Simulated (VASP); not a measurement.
# FeF3 (Pm-3m) in VASP: a series of runs

FeF3 is run at these levels: PBEsol; tasks: single point.

Program: VASP 6.6.1. These are calculated values, not measurements. Logs are shortened: lines on timing, memory, paths and dates and some standing lists are left out, and cuts for length are marked.

### Step 1. The cell of the first run

The structure is cubic, space group Pm-3m (No. 221). The conventional cell has a = 3.807 Å, b = 3.807 Å, c = 3.807 Å, α = 90.00°, β = 90.00°, γ = 90.00°. Fe (site symmetry m-3m) has 6 F at 1.90 Å within 2.5 Å. Within 2.5 Å of F (site symmetry 4/mmm) lie 2 Fe at 1.90 Å.

### Step 2. Single point, PBEsol, collinear spin, ferromagnetic start (13.80 Å³/atom)

The input, INCAR:

```
ALGO = Normal
EDIFF = 1E-6
ENCUT = 520
GGA = PS
ISIF = 2
ISMEAR = 0
ISPIN = 2
LASPH = T
LCHARG = T
LELF = T
LMAXMIX = 4
LORBIT = 11
LREAL = F
LVHAR = T
LWAVE = F
MAGMOM = 4.06 0 0 0
NBANDS = 26
NELM = 150
PREC = Accurate
SIGMA = 0.05
```

The input, KPOINTS:

```
k-points
0
Gamma
  8 8 8
```

The input, POSCAR:

```
FeF3
1.0
    3.8073050113      0.0000000000      0.0000000000
    0.0000000000      3.8073050113      0.0000000000
    0.0000000000      0.0000000000      3.8073050113
Fe F
1 3
Direct
    0.0000000000      0.0000000000      0.0000000000
    0.5000000000      0.0000000000      0.0000000000
    0.0000000000      0.0000000000      0.5000000000
    0.0000000000      0.5000000000      0.0000000000
```

Potentials or basis: VASP PAW PBE potentials, release 64 (Fe, F).

Run with:

```console
$ cat potpaw_PBE.64/Fe/POTCAR potpaw_PBE.64/F/POTCAR > POTCAR
$ mpirun -np 1 vasp_std > vasp.out
```

OUTCAR:

```text
EDIFF = 1E-6
   ENCUT = 520
   GGA = PS
   ISIF = 2
   ISMEAR = 0
   ISPIN = 2
   LASPH = T
   LORBIT = 11
   LREAL = F
   NELM = 150
   PREC = Accurate

 ion  position               nearest neighbor table
   1  0.000  0.000  0.000-   2 1.90   3 1.90   4 1.90   3 1.90   4 1.90   2 1.90
   2  0.500  0.000  0.000-   1 1.90   1 1.90
   3  0.000  0.000  0.500-   1 1.90   1 1.90
   4  0.000  0.500  0.000-   1 1.90   1 1.90

  LATTYP: Found a simple cubic cell.
 ALAT       =     3.8073050113

  Lattice vectors:

 A1 = (   3.8073050113,   0.0000000000,   0.0000000000)
 A2 = (   0.0000000000,   3.8073050113,   0.0000000000)
 A3 = (   0.0000000000,   0.0000000000,   3.8073050113)

Analysis of symmetry for initial positions (statically):
=====================================================================
 Subroutine PRICEL returns:
 Original cell was already a primitive cell.

 Routine SETGRP: Setting up the symmetry group for a
 simple cubic supercell.

 Subroutine GETGRP returns: Found 48 space group operations
 (whereof 48 operations were pure point group operations)
 out of a pool of 48 trial point group operations.

The static configuration has the point symmetry O_h .

Analysis of symmetry for dynamics (positions and initial velocities):
=====================================================================
 Subroutine PRICEL returns:
 Original cell was already a primitive cell.

 Routine SETGRP: Setting up the symmetry group for a
 simple cubic supercell.

 Subroutine GETGRP returns: Found 48 space group operations
 (whereof 48 operations were pure point group operations)
 out of a pool of 48 trial point group operations.

The dynamic configuration has the point symmetry O_h .

Analysis of structural, dynamic, and magnetic symmetry:
=====================================================================
 Subroutine PRICEL returns:
 Original cell was already a primitive cell.

 Routine SETGRP: Setting up the symmetry group for a
 simple cubic supercell.

 Subroutine GETGRP returns: Found 48 space group operations
 (whereof 48 operations were pure point group operations)
 out of a pool of 48 trial point group operations.

The overall configuration has the point symmetry O_h .

 Subroutine INISYM returns: Found 48 space group operations
 (whereof 48 operations are pure point group operations),
 and found     1 'primitive' translations

----------------------------------------------------------------------------------------

                                     Primitive cell

  volume of cell :      55.1891

  direct lattice vectors                    reciprocal lattice vectors
     3.807305011  0.000000000  0.000000000     0.262652978  0.000000000  0.000000000
     0.000000000  3.807305011  0.000000000     0.000000000  0.262652978  0.000000000
     0.000000000  0.000000000  3.807305011     0.000000000  0.000000000  0.262652978

  length of vectors
     3.807305011  3.807305011  3.807305011     0.262652978  0.262652978  0.262652978

  position of ions in fractional coordinates (direct lattice)
     0.000000000  0.000000000  0.000000000
     0.500000000  0.000000000  0.000000000
     0.000000000  0.000000000  0.500000000
     0.000000000  0.500000000  0.000000000

  ion indices of the primitive-cell ions
   primitive index   ion index
                 1           1
                 2           2
                 3           3
                 4           4

----------------------------------------------------------------------------------------

 KPOINTS: k-points

Automatic generation of k-mesh.
 Grid dimensions read from file:
 generate k-points for:    8    8    8

 Generating k-lattice:

  Cartesian coordinates                     Fractional coordinates (reciprocal lattice)
     0.032831622  0.000000000  0.000000000     0.125000000  0.000000000  0.000000000
     0.000000000  0.032831622  0.000000000     0.000000000  0.125000000  0.000000000
     0.000000000  0.000000000  0.032831622     0.000000000  0.000000000  0.125000000

  Length of vectors
     0.032831622  0.032831622  0.032831622

  Shift w.r.t. Gamma in fractional coordinates (k-lattice)
     0.000000000  0.000000000  0.000000000

 Subroutine IBZKPT returns following result:
 ===========================================

 Found     35 irreducible k-points:

 Following reciprocal coordinates:
            Coordinates               Weight
  0.000000  0.000000  0.000000      1.000000
  0.125000  0.000000  0.000000      6.000000
  0.250000  0.000000  0.000000      6.000000
  0.375000  0.000000  0.000000      6.000000
  0.500000  0.000000  0.000000      3.000000
  0.125000  0.125000  0.000000     12.000000
[... 16 lines left out ...]
  0.375000  0.375000  0.125000     24.000000
  0.500000  0.375000  0.125000     24.000000
 [... further k-points ...]
   k-points           NKPTS =     35   k-points in BZ     NKDIM =     35   number of bands    NBANDS=     26
[... 94 lines left out ...]
[... 18 lines left out ...]
     25      17.0370      0.00000
     26      17.0370      0.00000

 k-point     3 :       0.2500    0.0000    0.0000
  band No.  band energies     occupation
      1     -24.1533      1.00000
      2     -23.4905      1.00000
      3     -23.4635      1.00000
      4      -7.8365      1.00000
      5      -6.7066      1.00000
      6      -6.7066      1.00000
[... 572 lines left out ...]
 k-point    23 :       0.3750    0.3750    0.1250
  band No.  band energies     occupation
      1     -23.7966      1.00000
      2     -23.5066      1.00000
      3     -23.4936      1.00000
      4      -8.4490      1.00000
      5      -8.3296      1.00000
      6      -6.9207      1.00000
[... 18 lines left out ...]
     25      15.8886      0.00000
     26      18.6452      0.00000

 k-point    24 :       0.5000    0.3750    0.1250
  band No.  band energies     occupation
      1     -23.7491      1.00000
      2     -23.5153      1.00000
      3     -23.4970      1.00000
      4      -8.6430      1.00000
      5      -8.3630      1.00000
      6      -7.0247      1.00000
[... 18 lines left out ...]
     25      15.9699      0.00000
     26      18.8117      0.00000

 [... further k-points ...]

 spin component 2

 k-point     1 :       0.0000    0.0000    0.0000
  band No.  band energies     occupation
      1     -23.9303      1.00000
      2     -23.1012      1.00000
      3     -23.1012      1.00000
      4      -6.3999      1.00000
      5      -6.3999      1.00000
      6      -6.3999      1.00000
[... 18 lines left out ...]
     25      18.0790      0.00000
     26      18.0790      0.00000

 k-point     2 :       0.1250    0.0000    0.0000
  band No.  band energies     occupation
      1     -23.8953      1.00000
      2     -23.1087      1.00000
      3     -23.0990      1.00000
      4      -6.5511      1.00000
      5      -6.3680      1.00000
      6      -6.3680      1.00000
[... 18 lines left out ...]
     25      17.6542      0.00000
     26      17.6542      0.00000

 k-point     3 :       0.2500    0.0000    0.0000
  band No.  band energies     occupation
      1     -23.8050      1.00000
      2     -23.1328      1.00000
      3     -23.0962      1.00000
      4      -6.9226      1.00000
      5      -6.2803      1.00000
      6      -6.2803      1.00000
[... 572 lines left out ...]
 k-point    23 :       0.3750    0.3750    0.1250
  band No.  band energies     occupation
      1     -23.4456      1.00000
      2     -23.1598      1.00000
      3     -23.1411      1.00000
      4      -7.6612      1.00000
      5      -6.9163      1.00000
      6      -6.1683      1.00000
[... 18 lines left out ...]
     25      16.4219      0.00000
     26      18.9663      0.00000

 k-point    24 :       0.5000    0.3750    0.1250
  band No.  band energies     occupation
      1     -23.3952      1.00000
      2     -23.1720      1.00000
      3     -23.1466      1.00000
      4      -7.7876      1.00000
      5      -6.9624      1.00000
      6      -6.1264      1.00000
[... 18 lines left out ...]
     25      16.4465      0.00000
     26      19.1238      0.00000

 [... further k-points ...]

------------------------ aborting loop because EDIFF is reached ----------------------------------------

  FORCE on cell =-STRESS in cart. coord.  units (eV):
  Direction    XX          YY          ZZ          XY          YZ          ZX
  --------------------------------------------------------------------------------------
  -------------------------------------------------------------------------------------
  Total        0.8374727      0.8374727      0.8374727     -0.0000000      0.0000000     -0.0000000
  in kB       24.3124223     24.3124223     24.3124223     -0.0000000      0.0000000     -0.0000000
  external PRESSURE =      24.3124223 kB  Pullay stress =       0.0000000 kB

 VOLUME and BASIS-vectors are now :
 -----------------------------------------------------------------------------
  energy-cutoff  :      520.00
  volume of cell :       55.19
      direct lattice vectors                 reciprocal lattice vectors
     3.807305011  0.000000000  0.000000000     0.262652978  0.000000000  0.000000000
     0.000000000  3.807305011  0.000000000     0.000000000  0.262652978  0.000000000
     0.000000000  0.000000000  3.807305011     0.000000000  0.000000000  0.262652978

 POSITION                                       TOTAL-FORCE (eV/Angst)
 -----------------------------------------------------------------------------------
      0.00000      0.00000      0.00000         0.000000      0.000000      0.000000
      1.90365      0.00000      0.00000         0.000000      0.000000      0.000000
      0.00000      0.00000      1.90365         0.000000      0.000000      0.000000
      0.00000      1.90365      0.00000         0.000000      0.000000      0.000000
 -----------------------------------------------------------------------------------
    total drift:                                0.000000      0.000000     -0.000000

  FREE ENERGIE OF THE ION-ELECTRON SYSTEM (eV)
  ---------------------------------------------------
  free  energy   TOTEN  =       -22.9629688569 eV

  energy  without entropy=      -22.9594759268  energy(sigma->0) =      -22.96122239

 total charge

# of ion       s       p       d       tot
------------------------------------------
    1        0.353   0.557   5.871   6.781
    2        1.736   4.348   0.000   6.084
    3        1.736   4.348   0.000   6.084
    4        1.736   4.348   0.000   6.084
--------------------------------------------------
tot          5.561  13.601   5.871  25.033

 magnetization (x)

# of ion       s       p       d       tot
------------------------------------------
    1        0.022   0.031   3.833   3.886
    2        0.009   0.157   0.000   0.167
    3        0.009   0.157   0.000   0.167
    4        0.009   0.157   0.000   0.167
--------------------------------------------------
tot          0.051   0.503   3.833   4.387
```

Run time: 96 s. Hardware: 1 thread of AMD EPYC 7R43 (Zen 3), shared host; peak memory 0.18 GiB.

Results:

```yaml
Free_energy: -22.9630 eV
Pressure: 2.4 GPa
Net_moment: 4.50 μB per cell
Site_moments: Fe +3.89; F +0.17 μB
Valence_electrons_inside_the_program's_atomic_spheres: Fe 6.78; F 6.08
```

Levels at points of the mesh, in eV from the Fermi level:
Spin up:
```
           k point  band 14  band 15  band 16  band 17  band 18  band 19  band 20  band 21
(0.00, 0.00, 0.00)    -3.55    -3.55    -3.39    -3.39     4.98    10.73    14.52    14.52
(0.50, 0.00, 0.00)    -3.39    -2.41    -2.41    -1.24     8.27     8.40    13.68    15.46
(0.50, 0.50, 0.00)    -2.40    -2.40    -2.34     0.43    10.09    10.61    10.61    11.15
(0.50, 0.50, 0.50)    -2.32    -2.32     0.44     0.44     9.90    11.55    11.55    11.55
```
Spin down:
| k point | band 9 | band 10 | band 11 | band 12 | band 13 | band 14 | band 15 | band 16 |
| --- | --- | --- | --- | --- | --- | --- | --- | --- |
| (0.00, 0.00, 0.00) | -3.24 | -3.21 | -3.21 | -3.21 | -0.24 | -0.24 | -0.24 | 0.68 |
| (0.50, 0.00, 0.00) | -4.14 | -3.40 | -3.21 | -3.21 | -0.22 | 0.67 | 0.67 | 0.68 |
| (0.50, 0.50, 0.00) | -4.11 | -3.78 | -3.78 | -2.54 | 0.68 | 0.68 | 1.09 | 1.30 |
| (0.50, 0.50, 0.50) | -5.47 | -2.53 | -2.53 | -2.53 | 1.09 | 1.09 | 1.09 | 3.52 |

Caveat: the PAW data sets were made with another functional, which shifts forces and pressure a little; a cell with one magnetic atom can't hold antiferromagnetic order, which such compounds often take; semilocal functionals often make such compounds metallic where correlation or magnetic order opens a gap, which also shifts bond lengths. With open d or f shells a metallic result of PBEsol can be an artefact of self-interaction; +U or a hybrid may open a gap.

### Step 3. Single point, PBEsol, collinear spin, ferromagnetic start (14.08 Å³/atom)

This run uses another cell than the first one, of 14.08 Å³/atom.

The input, INCAR:

```
PREC     = Accurate       # precision mode
ENCUT    = 520            # plane-wave cutoff, eV
EDIFF    = 1E-7           # SCF threshold, eV
ISMEAR   = 0              # smearing method
SIGMA    = 0.05           # smearing width, eV
LREAL    = F              # projectors in reciprocal space
LASPH    = T              # aspherical terms in the spheres
NELM     = 150            # most SCF steps
ALGO     = Normal         # electronic algorithm
ISIF     = 2              # what is computed and relaxed
LWAVE    = F              # write WAVECAR
LCHARG   = F              # write CHGCAR
ISPIN    = 2              # spin polarisation
MAGMOM   = 4.24 0 0 0     # initial moments
LORBIT   = 11             # projections on sites
LMAXMIX  = 4              # l up to which the mixer works
GGA      = PS             # functional
NBANDS   = 26             # bands
```

The input, KPOINTS:

```
Automatic mesh
0
Gamma
  8 8 8
```

The input, POSCAR:

```
FeF3
1.0
    3.8335631170      0.0000000000      0.0000000000
    0.0000000000      3.8335631170      0.0000000000
    0.0000000000      0.0000000000      3.8335631170
Fe F
1 3
Direct
    0.0000000000      0.0000000000      0.0000000000
    0.5000000000      0.0000000000      0.0000000000
    0.0000000000      0.0000000000      0.5000000000
    0.0000000000      0.5000000000      0.0000000000
```

Potentials or basis: VASP PAW PBE potentials, release 64 (Fe, F).

Run with:

```console
$ cat potpaw_PBE.64/Fe/POTCAR potpaw_PBE.64/F/POTCAR > POTCAR
$ mpirun -np 1 vasp_std > vasp.out
```

Wall time 84 s (1 thread of AMD EPYC 7R43 (Zen 3), shared host); peak memory 0.19 GiB.

Results (log left out):

```
Free energy                                           : -22.9780 eV
Pressure                                              : 0.7 GPa
Net moment                                            : 4.61 μB per cell
Site moments                                          : Fe +3.97; F +0.18 μB
Valence electrons inside the program's atomic spheres : Fe 6.72; F 6.08
```

Levels at points of the mesh, in eV from the Fermi level:
Spin up:
| k point | band 13 | band 14 | band 15 | band 16 | band 17 | band 18 | band 19 | band 20 | band 21 | band 22 |
| --- | --- | --- | --- | --- | --- | --- | --- | --- | --- | --- |
| (0.00, 0.00, 0.00) | -3.42 | -3.42 | -3.40 | -3.40 | -3.40 | 4.98 | 10.63 | 14.55 | 14.55 | 14.92 |
| (0.50, 0.00, 0.00) | -3.39 | -3.39 | -2.40 | -2.40 | -1.33 | 8.18 | 8.45 | 13.60 | 15.33 | 15.33 |
| (0.50, 0.50, 0.00) | -2.51 | -2.39 | -2.39 | -2.36 | 0.34 | 10.16 | 10.58 | 10.58 | 10.95 | 14.87 |
| (0.50, 0.50, 0.50) | -2.35 | -2.35 | -2.35 | 0.34 | 0.34 | 10.01 | 11.46 | 11.46 | 11.46 | 13.03 |
Spin down:
```
           k point  band 10  band 11  band 12  band 13  band 14  band 15
(0.00, 0.00, 0.00)    -3.05    -3.05    -3.05    -0.18    -0.18    -0.18
(0.50, 0.00, 0.00)    -3.23    -3.05    -3.05    -0.17     0.68     0.70
(0.50, 0.50, 0.00)    -3.60    -3.60    -2.39     0.70     0.70     1.10
(0.50, 0.50, 0.50)    -2.39    -2.39    -2.39     1.10     1.10     1.10
```

Caveat: the PAW data sets were made with another functional, which shifts forces and pressure a little; a cell with one magnetic atom can't hold antiferromagnetic order, which such compounds often take; semilocal functionals often make such compounds metallic where correlation or magnetic order opens a gap, which also shifts bond lengths. With open d or f shells a metallic result of PBEsol can be an artefact of self-interaction; +U or a hybrid may open a gap.

### Step 4. Single point, PBEsol, collinear spin, ferromagnetic start

This run uses another cell than the first one, of 14.37 Å³/atom.

The input, INCAR:

```
  PREC = Accurate
  ENCUT = 520
  EDIFF = 1E-6
  ISMEAR = 0
  SIGMA = 0.05
  LREAL = F
  LASPH = T
  NELM = 150
  ALGO = Normal
  ISIF = 2
  LWAVE = F
  LCHARG = F
  ISPIN = 2
  MAGMOM = 4.24 0 0 0
  LORBIT = 11
  LMAXMIX = 4
  GGA = PS
  NBANDS = 26
```

The input, KPOINTS:

```
regular mesh
0
Gamma
  8 8 8
```

The input, POSCAR:

```
FeF3
1.0
    3.8594663562      0.0000000000      0.0000000000
    0.0000000000      3.8594663562      0.0000000000
    0.0000000000      0.0000000000      3.8594663562
Fe F
1 3
Direct
    0.0000000000      0.0000000000      0.0000000000
    0.5000000000      0.0000000000      0.0000000000
    0.0000000000      0.0000000000      0.5000000000
    0.0000000000      0.5000000000      0.0000000000
```

Run with:

```console
$ cat potpaw_PBE.64/Fe/POTCAR potpaw_PBE.64/F/POTCAR > POTCAR
$ mpirun -np 1 vasp_std > vasp.out
```

Run time: 1.8 min. Hardware: 1 thread of AMD EPYC 7R43 (Zen 3), shared host; peak memory 0.19 GiB.

The run converged. Its results:

* Free energy: -22.9789 eV
* Pressure: -0.8 GPa
* Net moment: 4.72 μB per cell
* Site moments: Fe +4.05; F +0.19 μB
* Valence electrons inside the program's atomic spheres: Fe 6.66; F 6.08

Levels at points of the mesh, in eV from the Fermi level:
Spin up:
```csv
k point,band 15,band 16,band 17,band 18,band 19,band 20
"(0.00, 0.00, 0.00)",-3.27,-3.27,-3.27,4.95,10.52,14.56
"(0.50, 0.00, 0.00)",-2.39,-2.39,-1.43,8.06,8.48,13.52
"(0.50, 0.50, 0.00)",-2.38,-2.38,0.23,10.21,10.53,10.53
"(0.50, 0.50, 0.50)",-2.39,0.23,0.23,10.11,11.36,11.36
```
Spin down:
| k point | band 8 | band 9 | band 10 | band 11 | band 12 | band 13 | band 14 | band 15 | band 16 | band 17 |
| --- | --- | --- | --- | --- | --- | --- | --- | --- | --- | --- |
| (0.00, 0.00, 0.00) | -2.93 | -2.93 | -2.91 | -2.91 | -2.91 | -0.15 | -0.15 | -0.15 | 0.66 | 0.66 |
| (0.50, 0.00, 0.00) | -3.79 | -3.79 | -3.08 | -2.90 | -2.90 | -0.14 | 0.66 | 0.70 | 0.70 | 2.04 |
| (0.50, 0.50, 0.00) | -3.76 | -3.76 | -3.44 | -3.44 | -2.27 | 0.71 | 0.71 | 1.09 | 1.25 | 3.40 |
| (0.50, 0.50, 0.50) | -5.04 | -5.04 | -2.26 | -2.26 | -2.26 | 1.09 | 1.09 | 1.09 | 3.40 | 3.40 |

Caveat: the PAW data sets were made with another functional, which shifts forces and pressure a little; a cell with one magnetic atom can't hold antiferromagnetic order, which such compounds often take; semilocal functionals often make such compounds metallic where correlation or magnetic order opens a gap, which also shifts bond lengths.

### Step 5. Summary

```tsv
cell	gap on the mesh (eV)	pressure (GPa)	moment (μB)
a = 3.807 Å, 4 atoms	none	2.4	4.50
a = 3.834 Å, 4 atoms	none	0.7	4.61
a = 3.859 Å, 4 atoms	none	-0.8	4.72
```

Alike in all rows: task single point; level PBEsol; potentials or basis VASP PAW PBE potentials, release 64 (Fe, F); spin collinear, ferromagnetic start; k mesh 8 × 8 × 8; cutoff (eV) 520; smearing gaussian 0.05 eV.

Caveats: the PAW data sets were made with another functional, which shifts forces and pressure a little; a cell with one magnetic atom can't hold antiferromagnetic order, which such compounds often take; semilocal functionals often make such compounds metallic where correlation or magnetic order opens a gap, which also shifts bond lengths.

Absolute energies hang on the potentials; compare differences alone.
